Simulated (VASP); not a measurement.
Computed with LDA (Ceperley-Alder, Perdew-Zunger), VASP's LDA PAW potentials (set 64) (plane waves; VASP).

A VASP calculation is set up with these files.

POSCAR:
```
HgTe
1
    4.7019498412     0.0000000000     0.0000000000
    0.0000000000     4.7019498412     0.0000000000
    0.0000000000     0.0000000000     6.2771183115
Hg Te
2 2
Direct
  0.0000000000   0.0000000000   0.0000000000
  0.5000000000   0.5000000000   0.5000000000
  0.5000000000   0.0000000000   0.2500000000
  0.0000000000   0.5000000000   0.7500000000
```

**INCAR**
```
ALGO = Normal
EDIFF = 1E-6
EDIFFG = -0.01
ENCUT = 500
IBRION = 2
ISIF = 3
ISMEAR = 1
LASPH = .True.
LATTICE_CONSTRAINTS = .FALSE. .FALSE. .TRUE.
LCHARG = .False.
LMAXMIX = 6
LREAL = .False.
LWAVE = .False.
NELM = 100
NSW = 30
PREC = Accurate
SIGMA = 0.1
SYSTEM = HgTe
```

KPOINTS:
```
K-points
0
gamma
 7 7 5
```

POTCAR, in this order: Hg Te (LDA.64 set). Program: vasp_std.

Output of the run:

### OUTCAR
```
 ion  position               nearest neighbor table
   1  0.000  0.000  0.000-   3 2.83   4 2.83   4 2.83   3 2.83
   2  0.500  0.500  0.500-   3 2.83   4 2.83   3 2.83   4 2.83
   3  0.500  0.000  0.250-   1 2.83   2 2.83   2 2.83   1 2.83
   4  0.000  0.500  0.750-   1 2.83   2 2.83   1 2.83   2 2.83
  LATTYP: Found a simple tetragonal cell.
 ALAT       =     4.7019498412
 C/A-ratio  =     1.3350032483
 Subroutine PRICEL returns following result:
  LATTYP: Found a body centered tetragonal cell.
 ALAT       =     4.7019498412
 C/A-ratio  =     1.3350032483
 Subroutine GETGRP returns: Found  8 space group operations
The static configuration has the point symmetry D_2d.
The dynamic configuration has the point symmetry D_2d.
 Subroutine INISYM returns: Found  8 space group operations
 Subroutine IBZKPT returns following result:
 Found     30 irreducible k-points:

 Following reciprocal coordinates:
            Coordinates               Weight
  0.000000  0.000000  0.000000      1.000000
  0.142857  0.000000  0.000000      4.000000
  0.285714  0.000000  0.000000      4.000000
  0.428571  0.000000  0.000000      4.000000
  0.142857  0.142857  0.000000      4.000000
  0.285714  0.142857  0.000000      8.000000
  0.428571  0.142857  0.000000      8.000000
  0.285714  0.285714  0.000000      4.000000
  0.428571  0.285714  0.000000      8.000000
  0.428571  0.428571  0.000000      4.000000
  0.000000  0.000000  0.200000      2.000000
  0.142857  0.000000  0.200000      8.000000
  0.285714  0.000000  0.200000      8.000000
  0.428571  0.000000  0.200000      8.000000
  0.142857  0.142857  0.200000      8.000000
  0.285714  0.142857  0.200000     16.000000
  0.428571  0.142857  0.200000     16.000000
  0.285714  0.285714  0.200000      8.000000
  0.428571  0.285714  0.200000     16.000000
...
```

File OSZICAR:
```
       N       E                     dE             d eps       ncg     rms          rms(c)
DAV:   1     0.234913737676E+03    0.23491E+03   -0.15524E+04  1320   0.137E+03
DAV:   2     0.273630206736E+01   -0.23218E+03   -0.22569E+03  1458   0.316E+02
DAV:   3    -0.102992677473E+02   -0.13036E+02   -0.12930E+02  1560   0.736E+01
DAV:   4    -0.104831934864E+02   -0.18393E+00   -0.18384E+00  1680   0.819E+00
DAV:   5    -0.104849188287E+02   -0.17253E-02   -0.17253E-02  1590   0.833E-01    0.105E+01
DAV:   6    -0.100632728929E+02    0.42165E+00   -0.11330E+00  1434   0.123E+01    0.806E+00
DAV:   7    -0.100449373086E+02    0.18336E-01   -0.35974E-01  1398   0.357E+00    0.278E+00
DAV:   8    -0.100375335765E+02    0.74037E-02   -0.48001E-02  1422   0.233E+00    0.821E-01
DAV:   9    -0.100373480131E+02    0.18556E-03   -0.42414E-03  1512   0.693E-01    0.260E-01
DAV:  10    -0.100372192325E+02    0.12878E-03   -0.46089E-04  1540   0.216E-01    0.493E-02
DAV:  11    -0.100372230633E+02   -0.38308E-05   -0.23667E-04  1404   0.135E-01    0.518E-02
DAV:  12    -0.100372195022E+02    0.35611E-05   -0.15823E-05  1428   0.356E-02    0.458E-02
DAV:  13    -0.100372157093E+02    0.37929E-05   -0.17572E-05  1428   0.334E-02    0.221E-02
DAV:  14    -0.100372159018E+02   -0.19257E-06   -0.19672E-06   996   0.977E-03
   1 F= -.10037216E+02 E0= -.10037324E+02  d E =-.100372E+02
       N       E                     dE             d eps       ncg     rms          rms(c)
DAV:   1    -0.100859894788E+02   -0.48774E-01   -0.13826E+00  1374   0.102E+01    0.149E+00
DAV:   2    -0.100495198888E+02    0.36470E-01   -0.97735E-02  1452   0.375E+00    0.509E-01
DAV:   3    -0.100448224882E+02    0.46974E-02   -0.12686E-02  1440   0.851E-01    0.473E-01
DAV:   4    -0.100437371959E+02    0.10853E-02   -0.19256E-03  1428   0.374E-01    0.748E-02
DAV:   5    -0.100435604157E+02    0.17678E-03   -0.75275E-04  1458   0.286E-01    0.710E-02
DAV:   6    -0.100435640349E+02   -0.36192E-05   -0.61027E-05  1464   0.783E-02    0.469E-02
DAV:   7    -0.100435619278E+02    0.21071E-05   -0.23666E-05  1464   0.529E-02    0.147E-02
DAV:   8    -0.100435618202E+02    0.10758E-06   -0.42994E-06  1312   0.215E-02
   2 F= -.10043562E+02 E0= -.10043724E+02  d E =-.634592E-02
       N       E                     dE             d eps       ncg     rms          rms(c)
DAV:   1    -0.100892736854E+02   -0.45712E-01   -0.14175E+00  1344   0.104E+01    0.151E+00
DAV:   2    -0.100518060906E+02    0.37468E-01   -0.10057E-01  1488   0.382E+00    0.519E-01
DAV:   3    -0.100469905078E+02    0.48156E-02   -0.13042E-02  1404   0.865E-01    0.481E-01
DAV:   4    -0.100458784148E+02    0.11121E-02   -0.19997E-03  1422   0.383E-01    0.763E-02
DAV:   5    -0.100456961973E+02    0.18222E-03   -0.77223E-04  1452   0.291E-01    0.723E-02
DAV:   6    -0.100456998777E+02   -0.36804E-05   -0.62759E-05  1470   0.794E-02    0.478E-02
DAV:   7    -0.100456976617E+02    0.22160E-05   -0.24332E-05  1452   0.538E-02    0.149E-02
DAV:   8    -0.100456975682E+02    0.93443E-07   -0.43555E-06  1336   0.215E-02
   3 F= -.10045698E+02 E0= -.10045972E+02  d E =-.848167E-02
```

File OUTCAR:
```
------------------------ aborting loop because EDIFF is reached ----------------------------------------
  FORCE on cell =-STRESS in cart. coord.  units (eV):
  Direction    XX          YY          ZZ          XY          YZ          ZX
  --------------------------------------------------------------------------------------
  Total       -0.9833757     -0.9833757      0.0016433      0.0000000      0.0000000      0.0000000
  in kB      -11.5872239    -11.5872239      0.0193627      0.0000000      0.0000000      0.0000000
  external PRESSURE =      -7.7183617 kB  Pullay stress =       0.0000000 kB
  volume of cell :      135.97
      direct lattice vectors                 reciprocal lattice vectors
     4.701949841  0.000000000  0.000000000     0.212677726  0.000000000  0.000000000
     0.000000000  4.701949841  0.000000000     0.000000000  0.212677726  0.000000000
     0.000000000  0.000000000  6.150277257     0.000000000  0.000000000  0.162594296
 POSITION                                       TOTAL-FORCE (eV/Angst)
 -----------------------------------------------------------------------------------
      0.00000      0.00000      0.00000         0.000000     -0.000000      0.000000
      2.35097      2.35097      3.07514        -0.000000      0.000000      0.000000
      2.35097      0.00000      1.53757         0.000000     -0.000000      0.000000
      0.00000      2.35097      4.61271         0.000000     -0.000000      0.000000
 -----------------------------------------------------------------------------------
    total drift:                                0.000000      0.000000      0.000000
  FREE ENERGIE OF THE ION-ELECTRON SYSTEM (eV)
  ---------------------------------------------------
  free  energy   TOTEN  =       -10.0456975682 eV

  energy  without entropy=      -10.0465195133  energy(sigma->0) =      -10.04597155

 reached required accuracy - stopping structural energy minimisation
```
(Selected blocks of OUTCAR.)

CONTCAR:
```
HgTe
   1.00000000000000
     4.7019498412000003    0.0000000000000000    0.0000000000000000
     0.0000000000000000    4.7019498412000003    0.0000000000000000
     0.0000000000000000    0.0000000000000000    6.1502772573086073
  Hg              Te
     2     2
Direct
     0.0000000000000000    0.0000000000000000    0.0000000000000000
     0.5000000000000000    0.5000000000000000    0.5000000000000000
     0.5000000000000000    0.0000000000000000    0.2500000000000000
     0.0000000000000000    0.5000000000000000    0.7500000000000000
```

### OUTCAR
```
 val. band max:        2.7303442373   @ k =   0.0000   0.0000   0.0000

 cond. band min:       2.9604839111   @ k =   0.0000   0.0000   0.0000


 Fermi energy:         2.7512050611

 k-point     1 :       0.0000    0.0000    0.0000
  band No.  band energies     occupation
      1      -9.1540      2.00000
      2      -8.3652      2.00000
      3      -4.4981      2.00000
      4      -4.4981      2.00000
      5      -4.4845      2.00000
      6      -4.3373      2.00000
      7      -4.1612      2.00000
      8      -4.1612      2.00000
      9      -4.0051      2.00000
     10      -3.9501      2.00000
     11      -3.9212      2.00000
     12      -3.4556      2.00000
     13      -2.3584      2.00000
     14       0.3617      2.00000
     15       0.3617      2.00000
     16       1.9185      2.00000
     17       2.7303      1.34470
     18       2.7303      1.34470
     19       2.9605     -0.01171
     20       4.2763     -0.00000
     21       4.9689      0.00000
     22       7.0207      0.00000

 k-point     2 :       0.1429    0.0000    0.0000
  band No.  band energies     occupation
      1      -9.0887      2.00000
      2      -8.3708      2.00000
      3      -4.4838      2.00000
      4      -4.4828      2.00000
      5      -4.4537      2.00000
      6      -4.3130      2.00000
      7      -4.1823      2.00000
      8      -4.1578      2.00000
      9      -4.0089      2.00000
     10      -3.9517      2.00000
     11      -3.9344      2.00000
     12      -3.4152      2.00000
     13      -2.4213      2.00000
     14       0.1196      2.00000
     15       0.4925      2.00000
     16       0.9761      2.00000
     17       2.6184      2.06805
     18       2.6386      2.06753
     19       3.4491     -0.00000
     20       4.5124     -0.00000
     21       5.4882      0.00000
     22       6.8617      0.00000

 k-point     3 :       0.2857    0.0000    0.0000
  band No.  band energies     occupation
      1      -8.9151      2.00000
...
```

Energy and stress use the plane-wave basis of the starting cell. The printed band edges are taken from the 7 × 7 × 5 mesh alone. HgTe has an inverted band order, and its bands can cross between Γ and the next mesh points, so the 0.23 eV between these edges doesn't show that the strained crystal has a gap. Unless said otherwise, spin-orbit coupling is left out, though it shifts the bands of the heavy elements here.

The compound is HgTe in the zinc blende structure. This cell is a film held at an in-plane strain of +3 % and +3 %. Symmetry was kept, so distortions that lower it aren't found.
